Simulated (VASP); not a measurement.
```xyz
4
Lattice="1.8972 -3.2860 0.0000 1.8972 3.2860 0.0000 0.0000 0.0000 5.8140" Properties=species:S:1:pos:R:3 pbc="T T T"
Mn     0.0000     0.0000     2.9070
Mn     0.0000     0.0000     0.0000
As     1.8972     1.0954     1.4535
As     1.8972    -1.0954     4.3605
```
Starting moments (μB, in the order of the record's atoms Mn Mn As As): 3.6 3.6 0.0 0.0.

The base run (VASP): PBE GGA, plane waves, VASP's PBE PAW potentials (set 64). Run with 400 eV cut-off, 8×8×5 Γ-centred mesh, first-order Methfessel-Paxton smearing of 0.10 eV, potentials Mn_pv As.

One setting is varied; ΔE counts from the base run. The base run took about 40 core-seconds. The timings are rough (shared machines, no repeats); factors under 2 mean little.

Pressures at a finite cut-off, here 400 eV, hold a Pulay part, which wasn't tested here.

```json
[
 {"setting": "ISPIN = 1, the spin start removed", "cost over the base run": "about 1/2", "electronic steps": "15", "bands": "22", "ΔE (meV/atom)": "520.0", "pressure (GPa)": "-23.24"},
 {"setting": "MAGMOM = 3.6 -3.6 0.0 0.0", "cost over the base run": "within a factor of 2", "electronic steps": "15", "bands": "22", "ΔE (meV/atom)": "47.5", "pressure (GPa)": "-9.00"},
 {"setting": "MAGMOM = 0 0 0 0", "cost over the base run": "within a factor of 2", "electronic steps": "17", "bands": "22", "ΔE (meV/atom)": "520.0", "pressure (GPa)": "-23.24"},
 {"setting": "base run", "cost over the base run": "reference", "electronic steps": "15", "bands": "26", "ΔE (meV/atom)": "0.0", "pressure (GPa)": "-6.67"},
 {"setting": "NUPDOWN = 5", "cost over the base run": "within a factor of 2", "electronic steps": "16", "bands": "26", "ΔE (meV/atom)": "96.7", "pressure (GPa)": "-14.60"},
 {"setting": "MAGMOM = 5.6 5.6 0.0 0.0", "cost over the base run": "within a factor of 2", "electronic steps": "15", "bands": "28", "ΔE (meV/atom)": "0.0", "pressure (GPa)": "-6.71"},
 {"setting": "NUPDOWN = 7", "cost over the base run": "within a factor of 2", "electronic steps": "17", "bands": "26", "ΔE (meV/atom)": "1.0", "pressure (GPa)": "-5.96"},
 {"setting": "MAGMOM = 0.72 0.72 0.0 0.0", "cost over the base run": "within a factor of 2", "electronic steps": "18", "bands": "23", "ΔE (meV/atom)": "0.0", "pressure (GPa)": "-6.69"},
 {"setting": "NUPDOWN = 2", "cost over the base run": "within a factor of 2", "electronic steps": "18", "bands": "26", "ΔE (meV/atom)": "403.6", "pressure (GPa)": "-21.21"},
 {"setting": "NUPDOWN = 0", "cost over the base run": "within a factor of 2", "electronic steps": "28", "bands": "26", "ΔE (meV/atom)": "520.0", "pressure (GPa)": "-23.24"},
 {"setting": "NUPDOWN = 1", "cost over the base run": "within a factor of 2", "electronic steps": "31", "bands": "26", "ΔE (meV/atom)": "481.1", "pressure (GPa)": "-21.54"}
]
```

Left out are runs that failed, have no time on record or changed the cell.

The compound is MnAs in the NiAs type structure. The cell was not relaxed at this level.
